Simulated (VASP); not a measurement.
Li2S (antifluorite) is relaxed at rising pressure, each step from the one before. Symmetry mostly holds the structure type, and other phases were not tried. The mesh follows the cell, and a change of mesh leaves a small step in the series.

Given:

```yaml
crystal:
  lattice:
    - [0.00000, 2.82722, 2.82722]
    - [2.82722, 0.00000, 2.82722]
    - [2.82722, 2.82722, 0.00000]
  atoms:
    - { symbol: Li, position: [0.25000, 0.25000, 0.25000] }
    - { symbol: Li, position: [0.75000, 0.75000, 0.75000] }
    - { symbol: S, position: [0.00000, 0.00000, 0.00000] }
```

All values below come from PBEsol GGA, VASP's PBE PAW potentials (set 64) (plane waves; VASP 6.6.1). Run with 620 eV cut-off, 7×7×7 Γ-centred mesh, Gaussian smearing of 0.050 eV, potentials Li_sv S.

| P (GPa) | V (Å³/atom) | H − H(0) (eV/atom) | space group | k-mesh |
|---|---|---|---|---|
| 0 | 15.07 | 0.000 | Fm-3m | 7×7×7 |
| 5 | 13.68 | 0.448 | Fm-3m | 7×7×7 |
| 10 | ___ | ___ | Fm-3m | 7×7×7 |
| 20 | 11.43 | 1.613 | Fm-3m | 7×7×7 |
| 30 | 10.56 | 2.300 | Fm-3m | 8×8×8 |
| 45 | ___ | ___ | Fm-3m | 8×8×8 |

Question: Fill in the missing entries.

Answer: 
- 10, V (Å³/atom): 12.71
- 10, H − H(0) (eV/atom): 0.860
- 45, V (Å³/atom): 9.64
- 45, H − H(0) (eV/atom): 3.245

Pressures at which the relaxation failed are left out.

The compound is Li2S in the antifluorite structure.
